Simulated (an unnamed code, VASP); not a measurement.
# GaN ((7,0) GaN nanotube): VASP beside the unnamed code, part 2 of 3

Aim: how closely do two programs agree when they are given the same cell, functional and k mesh? Of the first pair: The structure shown is the start of the unnamed-code relaxation below; VASP solves that cell, so the two are compared at the walk's first step.

VASP 6.6.1 and the unnamed code.

So far: Starting point; the unnamed code: relaxation, PBE.

### 3. VASP: single point, PBE, start cell, pair 1

Level of this step: PBE; plane waves and PAW (Ga_d, N) (VASP).

The same cell, functional, mesh and smearing now go to VASP, with its own data sets.

Lines of VASP's logs that name or quote its potential files are left out.

File INCAR:

```
SYSTEM = GaN
PREC = Accurate
ENCUT = 520
EDIFF = 1E-06
NELM = 120
ISMEAR = -1
SIGMA = 0.05
LREAL = .FALSE.
ALGO = Normal
GGA = PE
NBANDS = 148
LORBIT = 11
LWAVE = .FALSE.
LCHARG = .FALSE.
ISIF = 2
LASPH = .TRUE.
GGA_COMPAT = .FALSE.
EFERMI = MIDGAP
KPAR = 4
```

File POSCAR:

```
GaN
1.0
   13.9400000000      0.0000000000      0.0000000000
    0.0000000000     13.7610000000      0.0000000000
    0.0000000000      0.0000000000      5.5500000000
Ga N
14 14
Direct
    0.2692630560      0.6125465446      0.0000000000
    0.2692630560      0.3874318000      0.0000000000
    0.4430048063      0.7529032774      0.0000000000
    0.4430048063      0.2470750672      0.0000000000
    0.6596572812      0.7028105516      0.0000000000
    0.6596572812      0.2971677930      0.0000000000
    0.7560766858      0.4999891723      0.0000000000
    0.2439024390      0.4999891723      0.5000000000
    0.3403218436      0.7028105516      0.5000000000
    0.3403218436      0.2971677930      0.5000000000
    0.5569743185      0.7529032774      0.5000000000
    0.5569743185      0.2470750672      0.5000000000
    0.7307160689      0.6125465446      0.5000000000
    0.7307160689      0.3874318000      0.5000000000
    0.2692630560      0.6125465446      0.3333333333
    0.2692630560      0.3874318000      0.3333333333
    0.4430048063      0.7529032774      0.3333333333
    0.4430048063      0.2470750672      0.3333333333
    0.6596572812      0.7028105516      0.3333333333
    0.6596572812      0.2971677930      0.3333333333
    0.7560766858      0.4999891723      0.3333333333
    0.2439024390      0.4999891723      0.8333333333
    0.3403218436      0.7028105516      0.8333333333
    0.3403218436      0.2971677930      0.8333333333
    0.5569743185      0.7529032774      0.8333333333
    0.5569743185      0.2470750672      0.8333333333
    0.7307160689      0.6125465446      0.8333333333
    0.7307160689      0.3874318000      0.8333333333
```

File KPOINTS:

```
Automatic mesh
0
Gamma
1 1 15
0 0 0
```

PAW data sets: Ga_d and N (PBE family, release 64).

Started as:

```sh
$ mpirun -np 4 vasp_std
```

Numbers of over 12 decimals in the logs are rounded to 6 here.

The program printed:

```text
[banner, memory and clock lines left out]
running    4 mpi-ranks, on    1 nodes
 distrk:  each k-point on    1 cores,    4 groups
 distr:  one band on    1 cores,    1 groups

 POSCAR found type information on POSCAR GaN
 POSCAR found :  2 types and      28 ions
|                                                                             |
|               ----> ADVICE to this user running VASP <----                  |
|                                                                             |
|     You have a (more or less) 'large supercell' and for larger cells it     |
|     might be more efficient to use real-space projection operators.         |
|     Therefore, try LREAL= Auto in the INCAR file.                           |
|     Mind: For very accurate calculation, you might also keep the            |
|     reciprocal projection scheme (i.e. LREAL=.FALSE.).                      |
|                                                                             |

 LDA part: xc-table for (Slater+PW92), standard interpolation
 POSCAR, INCAR and KPOINTS ok, starting setup
 FFT: planning ... GRIDC
 FFT: planning ... GRID_SOFT
 FFT: planning ... GRID
 WAVECAR not read
 entering main loop
       N       E                     dE             d eps       ncg     rms          rms(c)
DAV:   1     0.323515018802E+04    0.32352E+04   -0.10849E+05  2440   0.202E+03
DAV:   2     0.590576456775E+03   -0.26446E+04   -0.25724E+04  2752   0.556E+02
DAV:   3    -0.840804948031E+02   -0.67466E+03   -0.64611E+03  3104   0.233E+02
DAV:   4    -0.192281392811E+03   -0.10820E+03   -0.10656E+03  3144   0.841E+01
DAV:   5    -0.199672581834E+03   -0.73912E+01   -0.73605E+01  3640   0.245E+01    0.334E+01
DAV:   6    -0.155861612260E+03    0.43811E+02   -0.15948E+02  4208   0.712E+01    0.913E+00
DAV:   7    -0.158090936728E+03   -0.22293E+01   -0.31536E+01  2744   0.163E+01    0.857E+00
DAV:   8    -0.157601905443E+03    0.48903E+00   -0.43008E+00  3576   0.143E+01    0.292E+00
DAV:   9    -0.157244708494E+03    0.35720E+00   -0.13774E+00  3448   0.757E+00    0.154E+00
DAV:  10    -0.157285045147E+03   -0.40337E-01   -0.21510E-01  2664   0.360E+00    0.785E-01
DAV:  11    -0.157286232327E+03   -0.11872E-02   -0.90498E-02  2752   0.478E+00    0.497E-01
DAV:  12    -0.157286469923E+03   -0.23760E-03   -0.60142E-02  3656   0.206E+00    0.519E-01
DAV:  13    -0.157289835559E+03   -0.33656E-02   -0.13698E-02  3272   0.139E+00    0.999E-02
DAV:  14    -0.157293144210E+03   -0.33087E-02   -0.91292E-03  3376   0.612E-01    0.173E-01
DAV:  15    -0.157293895846E+03   -0.75164E-03   -0.52573E-03  3160   0.895E-01    0.710E-02
DAV:  16    -0.157294805624E+03   -0.90978E-03   -0.65495E-04  2784   0.540E-01    0.395E-02
DAV:  17    -0.157295452953E+03   -0.64733E-03   -0.65890E-04  3992   0.223E-01    0.248E-02
DAV:  18    -0.157296116639E+03   -0.66369E-03   -0.19599E-04  2728   0.100E-01    0.169E-02
DAV:  19    -0.157296274470E+03   -0.15783E-03   -0.59036E-05  3032   0.969E-02    0.159E-02
DAV:  20    -0.157296298583E+03   -0.24113E-04   -0.18035E-05  3088   0.377E-02    0.112E-02
DAV:  21    -0.157296300827E+03   -0.22438E-05   -0.21990E-05  2848   0.448E-02    0.494E-03
DAV:  22    -0.157296300394E+03    0.43315E-06   -0.42996E-06  2360   0.125E-02
   1 F= -.15729630E+03 E0= -.15729630E+03  d E =-.119382E-07
```

Parts of OUTCAR (step 3):

```text
ion  position               nearest neighbor table
   1  0.269  0.613  0.000-  23 1.84  22 1.84  15 1.85
   2  0.269  0.387  0.000-  24 1.84  22 1.84  16 1.85
   3  0.443  0.753  0.000-  23 1.84  25 1.84  17 1.85
   4  0.443  0.247  0.000-  24 1.84  26 1.84  18 1.85
   5  0.660  0.703  0.000-  27 1.84  25 1.84  19 1.85
   6  0.660  0.297  0.000-  28 1.84  26 1.84  20 1.85
   7  0.756  0.500  0.000-  28 1.84  27 1.84  21 1.85
   8  0.244  0.500  0.500-  16 1.84  15 1.84  22 1.85
   9  0.340  0.703  0.500-  15 1.84  17 1.84  23 1.85
  10  0.340  0.297  0.500-  16 1.84  18 1.84  24 1.85
  11  0.557  0.753  0.500-  19 1.84  17 1.84  25 1.85
  12  0.557  0.247  0.500-  20 1.84  18 1.84  26 1.85
  13  0.731  0.613  0.500-  19 1.84  21 1.84  27 1.85
  14  0.731  0.387  0.500-  20 1.84  21 1.84  28 1.85
  15  0.269  0.613  0.333-   9 1.84   8 1.84   1 1.85
  16  0.269  0.387  0.333-  10 1.84   8 1.84   2 1.85
  17  0.443  0.753  0.333-   9 1.84  11 1.84   3 1.85
  18  0.443  0.247  0.333-  10 1.84  12 1.84   4 1.85
  19  0.660  0.703  0.333-  13 1.84  11 1.84   5 1.85
  20  0.660  0.297  0.333-  14 1.84  12 1.84   6 1.85
  21  0.756  0.500  0.333-  14 1.84  13 1.84   7 1.85
  22  0.244  0.500  0.833-   2 1.84   1 1.84   8 1.85
  23  0.340  0.703  0.833-   1 1.84   3 1.84   9 1.85
  24  0.340  0.297  0.833-   2 1.84   4 1.84  10 1.85
  25  0.557  0.753  0.833-   5 1.84   3 1.84  11 1.85
  26  0.557  0.247  0.833-   6 1.84   4 1.84  12 1.85
  27  0.731  0.613  0.833-   5 1.84   7 1.84  13 1.85
  28  0.731  0.387  0.833-   6 1.84   7 1.84  14 1.85

  LATTYP: Found a simple orthorhombic cell.
 ALAT       =     5.5500000000
 B/A-ratio  =     2.4794594595
 C/A-ratio  =     2.5117117117

 Subroutine GETGRP returns: Found  4 space group operations
 (whereof  1 operations were pure point group operations)

The static configuration has the point symmetry C_1 .
 The point group associated with its full space group is C_2v.

 Found      8 irreducible k-points:

   k-points           NKPTS =      8   k-points in BZ     NKDIM =      8   number of bands    NBANDS=    148

   dimension x,y,z NGX =   108 NGY =  108 NGZ =   42
   dimension x,y,z NGXF=   216 NGYF=  216 NGZF=   84

   ENCUT  =  520.0 eV  38.22 Ry    6.18 a.u.  25.92 25.59 10.32*2*pi/ulx,y,z

   NELECT =     252.0000    total number of electrons

 k-points in reciprocal lattice and weights: Automatic mesh
   0.00000000  0.00000000  0.00000000       0.067
   0.00000000  0.00000000  0.06666667       0.133
   0.00000000  0.00000000  0.13333333       0.133
   0.00000000  0.00000000  0.20000000       0.133
   0.00000000  0.00000000  0.26666667       0.133
   0.00000000  0.00000000  0.33333333       0.133
   0.00000000  0.00000000  0.40000000       0.133
   0.00000000  0.00000000  0.46666667       0.133

 average (electrostatic) potential at core
       1 -70.9738       2 -70.9738       3 -70.9737       4 -70.9737       5 -70.9734
       6 -70.9734       7 -70.9738       8 -70.9738       9 -70.9734      10 -70.9734
      11 -70.9737      12 -70.9737      13 -70.9738      14 -70.9738      15 -69.2195
      16 -69.2195      17 -69.2198      18 -69.2198      19 -69.2200      20 -69.2200
      21 -69.2207      22 -69.2207      23 -69.2200      24 -69.2200      25 -69.2198
      26 -69.2198      27 -69.2195      28 -69.2195

 E-fermi :  -1.1385

 k-point     1 :       0.0000    0.0000    0.0000
  band No.  band energies     occupation
    ...
    122      -2.4482      2.00000
    123      -2.1268      2.00000
    124      -2.1266      2.00000
    125      -2.1248      2.00000
    126      -2.1201      2.00000
    127      -0.2772      0.00000
    128       0.7867      0.00000
    129       0.7977      0.00000
    130       1.2328      0.00000
    131       1.6104      0.00000
    ...

 k-point     2 :       0.0000    0.0000    0.0667
  band No.  band energies     occupation
    ...
    122      -2.4726      2.00000
    123      -2.1488      2.00000
    124      -2.1469      2.00000
    125      -2.1319      2.00000
    126      -2.1253      2.00000
    127      -0.1901      0.00000
    128       0.8251      0.00000
    129       0.8362      0.00000
    130       1.2443      0.00000
    131       1.6176      0.00000
    ...

 k-point     3 :       0.0000    0.0000    0.1333
  band No.  band energies     occupation
    ...
    122      -2.5440      2.00000
    123      -2.2136      2.00000
    124      -2.2113      2.00000
    125      -2.1472      2.00000
    126      -2.1410      2.00000
    127       0.0265      0.00000
    128       0.9364      0.00000
    129       0.9480      0.00000
    130       1.2768      0.00000
    131       1.6411      0.00000
    ...

  Total       11.3672220     11.3806524      4.6068957      0.0000000      0.0000000      0.0000000
  in kB       17.1064216     17.1266329      6.9328725      0.0000000      0.0000000      0.0000000
  external PRESSURE =      13.7219757 kB  Pullay stress =       0.0000000 kB

  energy-cutoff  :      520.00
  volume of cell :     1064.65
      direct lattice vectors                 reciprocal lattice vectors
    13.940000000  0.000000000  0.000000000     0.071736011  0.000000000  0.000000000
     0.000000000 13.761000000  0.000000000     0.000000000  0.072669137  0.000000000
     0.000000000  0.000000000  5.550000000     0.000000000  0.000000000  0.180180180

 POSITION                                       TOTAL-FORCE (eV/Angst)
 -----------------------------------------------------------------------------------
      3.75353      8.42925      0.00000         0.269475     -0.130022      0.299807
      3.75353      5.33145      0.00000         0.269475      0.130022      0.299807
      6.17549     10.36070      0.00000         0.067531     -0.291045      0.299697
      6.17549      3.40000      0.00000         0.067531      0.291045      0.299697
      9.19562      9.67138      0.00000        -0.186634     -0.232629      0.298849
      9.19562      4.08933      0.00000        -0.186634      0.232629      0.298849
     10.53971      6.88035      0.00000        -0.297551     -0.000000      0.298394
      3.40000      6.88035      2.77500         0.297551     -0.000000      0.298394
      4.74409      9.67138      2.77500         0.186634     -0.232629      0.298849
      4.74409      4.08933      2.77500         0.186634      0.232629      0.298849
      7.76422     10.36070      2.77500        -0.067531     -0.291045      0.299697
      7.76422      3.40000      2.77500        -0.067531      0.291045      0.299697
     10.18618      8.42925      2.77500        -0.269475     -0.130022      0.299807
     10.18618      5.33145      2.77500        -0.269475      0.130022      0.299807
      3.75353      8.42925      1.85000        -0.688093      0.331314     -0.299194
      3.75353      5.33145      1.85000        -0.688093     -0.331314     -0.299194
      6.17549     10.36070      1.85000        -0.168968      0.744117     -0.299584
      6.17549      3.40000      1.85000        -0.168968     -0.744117     -0.299584
      9.19562      9.67138      1.85000         0.476215      0.597324     -0.299187
      9.19562      4.08933      1.85000         0.476215     -0.597324     -0.299187
     10.53971      6.88035      1.85000         0.764707     -0.000000     -0.299169
      3.40000      6.88035      4.62500        -0.764707     -0.000000     -0.299169
      4.74409      9.67138      4.62500        -0.476215      0.597324     -0.299187
      4.74409      4.08933      4.62500        -0.476215     -0.597324     -0.299187
      7.76422     10.36070      4.62500         0.168968      0.744117     -0.299584
      7.76422      3.40000      4.62500         0.168968     -0.744117     -0.299584
     10.18618      8.42925      4.62500         0.688093      0.331314     -0.299194
     10.18618      5.33145      4.62500         0.688093     -0.331314     -0.299194
 -----------------------------------------------------------------------------------
    total drift:                                0.000003     -0.000001      0.002920

  FREE ENERGIE OF THE ION-ELECTRON SYSTEM (eV)
  ---------------------------------------------------
  free  energy   TOTEN  =      -157.2963003939 eV

  energy  without entropy=     -157.2963003819  energy(sigma->0) =     -157.29630039

 total charge
# of ion       s       p       d       tot
------------------------------------------
    1        0.840   0.915  10.169  11.925
    2        0.840   0.915  10.169  11.925
    3        0.840   0.915  10.169  11.925
    4        0.840   0.915  10.169  11.925
    5        0.840   0.915  10.169  11.924
    6        0.840   0.915  10.169  11.924
    7        0.840   0.915  10.169  11.924
    8        0.840   0.915  10.169  11.924
    9        0.840   0.915  10.169  11.924
   10        0.840   0.915  10.169  11.924
   11        0.840   0.915  10.169  11.925
   12        0.840   0.915  10.169  11.925
   13        0.840   0.915  10.169  11.925
   14        0.840   0.915  10.169  11.925
   15        1.222   2.521   0.000   3.743
   16        1.222   2.521   0.000   3.743
   17        1.222   2.521   0.000   3.743
   18        1.222   2.521   0.000   3.743
   19        1.222   2.521   0.000   3.743
   20        1.222   2.521   0.000   3.743
   21        1.222   2.521   0.000   3.743
   22        1.222   2.521   0.000   3.743
   23        1.222   2.521   0.000   3.743
   24        1.222   2.521   0.000   3.743
   25        1.222   2.521   0.000   3.743
   26        1.222   2.521   0.000   3.743
   27        1.222   2.521   0.000   3.743
   28        1.222   2.521   0.000   3.743
--------------------------------------------------
tot         28.870  48.112 142.370 219.352

[... 3 further parts left out ...]
```

### 4. Side by side

Known differences besides the potentials themselves: the cutoff is 420 eV in the unnamed code and 520 eV in VASP. Total energies have different zeros and are not compared.

Forces on 7 of the 28 atoms, those with the largest forces and the largest differences (eV/Å; atoms numbered as in POSCAR):

```csv
atom,"unnamed code x, y, z","VASP x, y, z"
N15,"-0.696, 0.335, -0.302","-0.688, 0.331, -0.299"
N16,"-0.696, -0.335, -0.302","-0.688, -0.331, -0.299"
N21,"0.774, 0.000, -0.302","0.765, 0.000, -0.299"
N22,"-0.774, 0.000, -0.302","-0.765, 0.000, -0.299"
N24,"-0.482, -0.604, -0.302","-0.476, -0.597, -0.299"
N27,"0.696, 0.335, -0.302","0.688, 0.331, -0.299"
N28,"0.696, -0.335, -0.302","0.688, -0.331, -0.299"
```

The forces differ by 4.9 meV/Å r.m.s., which is 1.3 % of the r.m.s. force of 0.377 eV/Å (both taken over all components).

### 5. The unnamed code: relaxation, PBE

This run makes the geometry at which the two programs are then compared. The cell compared in this pair holds 1058.03 Å³, against 1064.65 Å³ for the pair before.

The structure compared here is the end of the unnamed-code relaxation.

This is the run of step 2 again, met here at its other cell.

[end of part 2 of 3]

[Lines on the potential files, build, host, timing and source positions are cut from VASP's logs without a mark.]

[Logs are printed without paths, hosts, clocks, repeated set-up lines and the standing remarks that a program may print on its own settings, such as how far it seeks lower states.]

[Hosts, paths, dates, database ids (printed as entryN), source tags and the programs' standing remarks are cut or masked in the printed files.]

[VASP runs that did not converge can be left out without a line of their own.]
